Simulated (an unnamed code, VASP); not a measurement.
## LiSi in VASP and in the unnamed code

File INCAR:

```
PREC = Accurate
ENCUT = 750
EDIFF = 1E-6
ISMEAR = 0
SIGMA = 0.1
LREAL = False
LASPH = True
NELM = 120
ALGO = Normal
ISIF = 2
LWAVE = False
LCHARG = False
GGA = PE
NBANDS = 10
GGA_COMPAT = False
```

KPOINTS

```
regular mesh
0
Gamma
  6 6 4
```

POSCAR

```
LiSi
1.0
    3.0428437800      0.0000000000      0.0000000000
   -1.5214218900      2.6351800200      0.0000000000
    0.0000000000      0.0000000000      4.9689639000
Li Si
1 1
Direct
    0.6666666700      0.3333333300      0.5000000000
    0.3333333300      0.6666666700      0.0000000000
```

Input for the unnamed code:

```yaml
crystal:
  lattice:
    - [3.04284378, 0.0, 0.0]
    - [-1.52142189, 2.63518002, 0.0]
    - [0.0, 0.0, 4.9689639]
  atoms:
    - { symbol: Li, position: [0.66666667, 0.33333333, 0.5] }
    - { symbol: Si, position: [0.33333333, 0.66666667, 0.0] }
basis:
  ecutwfc: 420
kpoints:
  mp_grid: { grid: [6, 6, 4] }
hamiltonian:
  xc: pbe
scf:
  occupations: { method: gaussian, width: 0.1 }
  lower_state_search: "off"
output:
  forces: true
  stress: true
  eigenvalues: true
```

Alike in both runs: task single point; functional PBE; k mesh 6 × 6 × 4; occupations gaussian, width 0.1 eV; no spin polarisation.

|  | VASP | unnamed code |
| --- | --- | --- |
| version | VASP 6.6.1 | unnamed code |
| potentials or method | VASP PAW PBE potentials, release 64 (Li_sv, Si), cutoff 750 eV | scalar-relativistic, plane waves, PAW |
| valence electrons in the cell | 7 | 7 |

|  | VASP | unnamed code | unnamed code less VASP |
| --- | --- | --- | --- |
| gap on the k mesh at the Fermi level (eV) | none | none | - |
| pressure (GPa) | -9.5 | -9.4 | +0.06 |
| traceless stress, the component that is largest in VASP (GPa) | -2.37 | -2.36 | +0.011 |

A gap of «none» marks a metal or a gap that the smearing closes.

The k mesh is coarse, so the values compare programs but aren't converged.

Cost of the runs:

|  | VASP | unnamed code |
| --- | --- | --- |
| wall time | not given | 0.87 s |
| run on | 1 core | 1 thread |
| processor | AMD EPYC 7R13 (Zen 3) | AMD EPYC 7R43 (Zen 3) |
| launch command | `mpirun -np 1 vasp_std > vasp.out` | `dft run input.yaml --threads 1 --pin off --max-ram 2048MiB --backend cpu --events-out ev --progress --plain --runs-dir out` |

Each run was timed once on a shared host, so it is rough. A run may also have computed things that aren't shown. The unnamed code was a development build. These times show the scale of the cost.
